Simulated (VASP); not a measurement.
# WSeS in VASP: single point with HSE06

Aim: the single point of WSeS with HSE06.

All numbers are computed with VASP 6.6.1; they aren't measurements. Logs are shortened: lines on timing, memory, paths and dates and some standing lists are left out, and cuts for length are marked.

## 1. The structure

The cell holds a slab with vacuum, 3 atoms: a = 3.149 Å, b = 3.149 Å, c = 24.520 Å, α = 90.00°, β = 90.00°, γ = 120.00°.

The cell was built by a generator and needn't be a form met in nature.

## 2. Single point, HSE06

The input, POSCAR:

```
WSeS
1.0
    3.1489957537      0.0000000000      0.0000000000
   -1.5744978769      2.7271103191      0.0000000000
    0.0000000000      0.0000000000     24.5200000000
S W Se
1 1 1
Direct
    0.0000000000      0.0000000000      0.5529830092
    0.3333333333      0.6666666667      0.6160451798
    0.0000000000      0.0000000000      0.6864299484
```

The input, INCAR.step1:

```
SYSTEM = WSeS
PREC = Accurate ; ENCUT = 520
EDIFF = 1E-5 ; ISMEAR = 0
SIGMA = 0.04 ; LREAL = .FALSE.
LASPH = .TRUE. ; NELM = 100
ALGO = Normal ; ISIF = 2
LWAVE = .TRUE. ; LCHARG = .FALSE.
LDIPOL = .TRUE. ; IDIPOL = 3
DIPOL = 0.5 0.5 0.618 ; NBANDS = 20
GGA = PE
```

The input, INCAR.step2:

```
SYSTEM = WSeS
PREC = Accurate ; ENCUT = 520
EDIFF = 1E-7 ; ISMEAR = 0
SIGMA = 0.04 ; LREAL = .FALSE.
LASPH = .TRUE. ; NELM = 100
ALGO = Normal ; ISIF = 2
LWAVE = .FALSE. ; LCHARG = .FALSE.
LDIPOL = .TRUE. ; IDIPOL = 3
DIPOL = 0.5 0.5 0.618 ; GGA = PE
LHFCALC = .TRUE. ; HFSCREEN = 0.2079
PRECFOCK = Normal ; NBANDS = 20
ISTART = 1
```

The input, KPOINTS:

```
regular mesh
0
G
  6 6 1
  0 0 0
```

Potentials or basis: VASP PAW PBE potentials, release 64 (S, W_sv, Se).

On the command line:

```console
> cat potpaw_PBE.64/S/POTCAR potpaw_PBE.64/W_sv/POTCAR potpaw_PBE.64/Se/POTCAR > POTCAR
> cp INCAR.step1 INCAR
> mpirun -np 1 vasp_std > vasp.out
> cp INCAR.step2 INCAR
> mpirun -np 1 vasp_std > vasp.out
```

OUTCAR:

```text
SYSTEM = WSeS
   PREC = Accurate
   ENCUT = 520
   EDIFF = 1E-7
   ISMEAR = 0
   LREAL = .FALSE.
   LASPH = .TRUE.
   NELM = 100
   ISIF = 2
   GGA = PE
   LHFCALC = .TRUE.
   HFSCREEN = 0.2079
   PRECFOCK = Normal
   ISTART = 1

 ion  position               nearest neighbor table
   1  0.000  0.000  0.553-   2 2.39   2 2.39   2 2.39
   2  0.333  0.667  0.616-   1 2.39   1 2.39   1 2.39   3 2.51   3 2.51   3 2.51
   3  0.000  0.000  0.686-   2 2.51   2 2.51   2 2.51

  LATTYP: Found a hexagonal cell.
 ALAT       =     3.1489957537
 C/A-ratio  =     7.7866094202

  Lattice vectors:

 A1 = (   3.1489957537,   0.0000000000,   0.0000000000)
 A2 = (  -1.5744978769,   2.7271103191,   0.0000000000)
 A3 = (   0.0000000000,   0.0000000000,  24.5200000000)

Analysis of symmetry for initial positions (statically):
=====================================================================
 Subroutine PRICEL returns:
 Original cell was already a primitive cell.

 Routine SETGRP: Setting up the symmetry group for a
 hexagonal supercell.

 Subroutine GETGRP returns: Found  6 space group operations
 (whereof  6 operations were pure point group operations)
 out of a pool of 24 trial point group operations.

The static configuration has the point symmetry C_3v.

Analysis of symmetry for dynamics (positions and initial velocities):
=====================================================================
 Subroutine PRICEL returns:
 Original cell was already a primitive cell.

 Routine SETGRP: Setting up the symmetry group for a
 hexagonal supercell.

 Subroutine GETGRP returns: Found  6 space group operations
 (whereof  6 operations were pure point group operations)
 out of a pool of 24 trial point group operations.

The dynamic configuration has the point symmetry C_3v.

 Subroutine INISYM returns: Found  6 space group operations
 (whereof  6 operations are pure point group operations),
 and found     1 'primitive' translations

----------------------------------------------------------------------------------------

                                     Primitive cell

  volume of cell :     210.5694

  direct lattice vectors                    reciprocal lattice vectors
     3.148995754  0.000000000  0.000000000     0.317561559  0.183344251  0.000000000
    -1.574497877  2.727110319  0.000000000     0.000000000  0.366688503  0.000000000
     0.000000000  0.000000000 24.520000000     0.000000000  0.000000000  0.040783034

  length of vectors
     3.148995754  3.148995754 24.520000000     0.366688503  0.366688503  0.040783034

  position of ions in fractional coordinates (direct lattice)
     0.000000000  0.000000000  0.552983009
     0.333333333  0.666666667  0.616045180
     0.000000000  0.000000000  0.686429948

  ion indices of the primitive-cell ions
   primitive index   ion index
                 1           1
                 2           2
                 3           3

----------------------------------------------------------------------------------------

 KPOINTS: regular mesh

Automatic generation of k-mesh.
 Grid dimensions read from file:
 generate k-points for:    6    6    1

 Generating k-lattice:

  Cartesian coordinates                     Fractional coordinates (reciprocal lattice)
     0.052926926  0.030557375  0.000000000     0.166666667  0.000000000  0.000000000
     0.000000000  0.061114750  0.000000000     0.000000000  0.166666667  0.000000000
     0.000000000  0.000000000  0.040783034     0.000000000  0.000000000  1.000000000

  Length of vectors
     0.061114750  0.061114750  0.040783034

  Shift w.r.t. Gamma in fractional coordinates (k-lattice)
     0.000000000  0.000000000  0.000000000

 Subroutine IBZKPT returns following result:
 ===========================================

 Found      7 irreducible k-points:

 Following reciprocal coordinates:
            Coordinates               Weight
  0.000000  0.000000  0.000000      1.000000
  0.166667  0.000000  0.000000      6.000000
  0.333333  0.000000  0.000000      6.000000
  0.500000  0.000000  0.000000      3.000000
  0.166667  0.166667  0.000000      6.000000
  0.333333  0.166667  0.000000     12.000000
  0.333333  0.333333  0.000000      2.000000
   k-points           NKPTS =      7   k-points in BZ     NKDIM =     36   number of bands    NBANDS=     20
   number of dos      NEDOS =    301   number of ions     NIONS =      3
   total plane-waves  NPLWV = 110592
   dimension x,y,z NGX =    24 NGY =   24 NGZ =  192
   dimension x,y,z NGXF=    48 NGYF=   48 NGZF=  384
   ions per type =               1   1   1
   NGX,Y,Z   is equivalent  to a cutoff of  12.67, 12.67, 13.02 a.u.
   NGXF,Y,Z  is equivalent  to a cutoff of  25.34, 25.34, 26.04 a.u.
 SYSTEM =  WSeS
   PREC   = accura    normal or accurate (medium, high low for compatibility)
   ISTART =      1    job   : 0-new  1-cont  2-samecut
   ICHARG =      0    charge: 1-file 2-atom 10-const
   ISPIN  =      1    spin polarized calculation?
   LNONCOLLINEAR =      F non collinear calculations
   LSORBIT =      F    spin-orbit coupling
   LASPH  =      T    aspherical Exc in radial PAW
   ENCUT  =  520.0 eV  38.22 Ry    6.18 a.u.   5.86  5.86 45.59*2*pi/ulx,y,z
   NELM   =    100;   NELMIN=  2; NELMDL=  0     # of ELM steps
   EDIFF  = 0.1E-06   stopping-criterion for ELM
   LREAL  =      F    real-space projection
   EDIFFG = 0.1E-05   stopping-criterion for IOM
   NSW    =      0    number of steps for IOM
   IBRION =     -1    ionic relax: 0-MD 1-quasi-New 2-CG
   NFREE  =      0    steps in history (QN), initial steepest desc. (CG)
   ISIF   =      2    stress and relaxation
   ISYM   =      3    0-nonsym 1-usesym 2-fastsym
   POTIM  = 0.5000    time-step for ionic-motion
   TEBEG  =    0.0;   TEEND  =   0.0 temperature during run
   PSTRESS=    0.0 pullay stress
   NELECT =      26.0000    total number of electrons
   NUPDOWN=      -1.0000    fix difference up-down
   EMIN   =  10.00;   EMAX   =-10.00  energy-range for DOS
   EFERMI =   0.00;   METHOD = LEGACY
   ISMEAR =     0;   SIGMA  =   0.04  broadening in eV -4-tet -1-fermi 0-gaus
   EFERMI_NEDOS =   21; number of points for ismear=-14 and -15
   IALGO  =     38    algorithm
   IMIX   =      1    mixing-type and parameters
     AMIX     =   0.40;   BMIX     =  1.00
     AMIX_MAG =   1.60;   BMIX_MAG =  1.00
  volume/ion in A,a.u.               =      70.19       473.66
  Fermi-wavevector in a.u.,A,eV,Ry     =   0.815206  1.540517  9.041906  0.664561
  Thomas-Fermi vector in A             =   1.925252
   LORBIT       =      0    0 simple, 1 ext, 2 COOP (PROOUT), +10 PAW based schemes
   GGA     = PE    functional components
   LHFCALC =     T    Hartree Fock is set to
   PRECFOCK=normal    Normal, Fast or Accurate (Low or Medium for compatibility)
   ENCUT4O =  -1.0   cutoff for four orbital integrals eV
   NKREDX  =     1    reduce k-point grid by
   NKREDY  =     1    reduce k-point grid by
   NKREDZ  =     1    reduce k-point grid by
   AEXX    =    0.2500 exact exchange contribution
   HFSCREEN=    0.2079 screening length (either q_TF or 0.3 A-1)
   HFSCREENC=   0.2079 screening length for correlation (either q_TF or 0.3 A-1)
   ENCUTFOCK=  -1.0 apply spherical cutoff to Coloumb kernel
   IVDW    =     0    specifies the selected vdW correction
   LEPSILON=     F    determine dielectric tensor
   LRPA    =     F    only Hartree local field effects (RPA)
 non-spin polarized calculation
 Gauss-broadening in eV      SIGMA  =   0.04
  energy-cutoff  :      520.00
  volume of cell :      210.57
 maximum number of plane-waves:      5688
 NGX is ok and might be reduce to    24
  NGX = 18; NGY = 18; NGZ =140

 number of electron      25.9999998 magnetization

 dipolmoment           0.000000      0.000000     -0.034160 electrons x Angstroem

 Free energy of the ion-electron system (eV)
  ---------------------------------------------------
  ext. energy  EPLUGINS =         0.00000000
  ---------------------------------------------------
  free energy    TOTEN  =       -26.86944027 eV

  energy without entropy =      -26.86944027  energy(sigma->0) =      -26.86944027

 E-fermi :  -2.2654     XC(G=0):  -2.7284

 val. band max:       -2.5776505442   @ k =   0.3333   0.3333   0.0000
 cond. band min:      -0.2637986846   @ k =   0.1667   0.1667   0.0000
 fundamental gap:      2.3138518596
 Fermi energy:        -2.2654454268

 k-point     1 :       0.0000    0.0000    0.0000
  band No.  band energies     occupation
      1     -80.4524      2.00000
      2     -43.3172      2.00000
      3     -43.0346      2.00000
      4     -43.0346      2.00000
      5     -19.2936      2.00000
      6     -17.6244      2.00000
[... 12 lines left out ...]
     19       3.2408      0.00000
     20       3.2680      0.00000

 k-point     2 :       0.1667    0.0000    0.0000
  band No.  band energies     occupation
      1     -80.4461      2.00000
      2     -43.2958      2.00000
      3     -43.1518      2.00000
      4     -43.0617      2.00000
      5     -18.7708      2.00000
      6     -17.3881      2.00000
[... 12 lines left out ...]
     19       3.8196      0.00000
     20       3.8975      0.00000

 k-point     3 :       0.3333    0.0000    0.0000
  band No.  band energies     occupation
      1     -80.4335      2.00000
      2     -43.3801      2.00000
      3     -43.2522      2.00000
      4     -43.1155      2.00000
      5     -17.5016      2.00000
      6     -16.8396      2.00000
[... 12 lines left out ...]
     19       5.0891      0.00000
     20       5.3434      0.00000

 k-point     4 :       0.5000    0.0000    0.0000
  band No.  band energies     occupation
      1     -80.4271      2.00000
      2     -43.4914      2.00000
      3     -43.2301      2.00000
      4     -43.1422      2.00000
      5     -16.6486      2.00000
      6     -16.5069      2.00000
[... 12 lines left out ...]
     19       5.6954      0.00000
     20       5.8993      0.00000

 k-point     5 :       0.1667    0.1667    0.0000
  band No.  band energies     occupation
      1     -80.4366      2.00000
      2     -43.3021      2.00000
      3     -43.2632      2.00000
      4     -43.1243      2.00000
      5     -17.8627      2.00000
      6     -16.9857      2.00000
[... 12 lines left out ...]
     19       4.9020      0.00000
     20       4.9793      0.00000

 k-point     6 :       0.3333    0.1667    0.0000
  band No.  band energies     occupation
      1     -80.4272      2.00000
      2     -43.4336      2.00000
      3     -43.2304      2.00000
      4     -43.2019      2.00000
      5     -16.6897      2.00000
      6     -16.4917      2.00000
[... 12 lines left out ...]
     19       5.9593      0.00000
     20       6.5940      0.00000

 k-point     7 :       0.3333    0.3333    0.0000
  band No.  band energies     occupation
      1     -80.4240      2.00000
      2     -43.3651      2.00000
      3     -43.3410      2.00000
      4     -43.2197      2.00000
      5     -16.2975      2.00000
      6     -16.2154      2.00000
[... 12 lines left out ...]
     19       5.3504      0.00000
     20       7.4393      0.00000

------------------------ aborting loop because EDIFF is reached ----------------------------------------

 vacuum level on the upper side and lower side of the slab       (xc-potential included)        -0.353         0.352

  FORCE on cell =-STRESS in cart. coord.  units (eV):
  Direction    XX          YY          ZZ          XY          YZ          ZX
  --------------------------------------------------------------------------------------
  -------------------------------------------------------------------------------------
  Total        2.2513234      2.2513234     -0.1940096     -0.0000000     -0.0000000     -0.0000000
  in kB       17.1298368     17.1298368     -1.4761775     -0.0000000     -0.0000000     -0.0000000
  external PRESSURE =      10.9278320 kB  Pullay stress =       0.0000000 kB

 VOLUME and BASIS-vectors are now :
 -----------------------------------------------------------------------------
  energy-cutoff  :      520.00
  volume of cell :      210.57
      direct lattice vectors                 reciprocal lattice vectors
     3.148995754  0.000000000  0.000000000     0.317561559  0.183344251  0.000000000
    -1.574497877  2.727110319  0.000000000     0.000000000  0.366688503  0.000000000
     0.000000000  0.000000000 24.520000000     0.000000000  0.000000000  0.040783034

 POSITION                                       TOTAL-FORCE (eV/Angst)
 -----------------------------------------------------------------------------------
      0.00000      0.00000     13.55914         0.000000     -0.000000     -0.030836
     -0.00000      1.81807     15.10543        -0.000000      0.000000      0.157746
      0.00000      0.00000     16.83126         0.000000     -0.000000     -0.126910
 -----------------------------------------------------------------------------------
    total drift:                                0.000000     -0.000000     -0.000056

  FREE ENERGIE OF THE ION-ELECTRON SYSTEM (eV)
  ---------------------------------------------------
  free  energy   TOTEN  =       -26.8694402661 eV

  energy  without entropy=      -26.8694402661  energy(sigma->0) =      -26.86944027

 vacuum level on the upper side and lower side of the slab         2.791         3.511
```

Wall time 34 min (1 thread of Intel Xeon 6975P-C (Granite Rapids), shared host); peak memory 0.45 GiB.

Results:

```
Free energy            : -26.8694 eV
Largest force          : 0.158 eV/Å
Band gap on the k mesh : 2.31 eV, indirect (least direct gap 2.63 eV)
```

Forces on the atoms (eV/Å):
```
S    0.000  0.000 -0.031
W    0.000  0.000  0.158
Se   0.000  0.000 -0.127
```

Caveat: the PAW data sets were made with another functional, which shifts forces and pressure a little; spin-orbit coupling is left out, which moves the levels of the heavy elements.
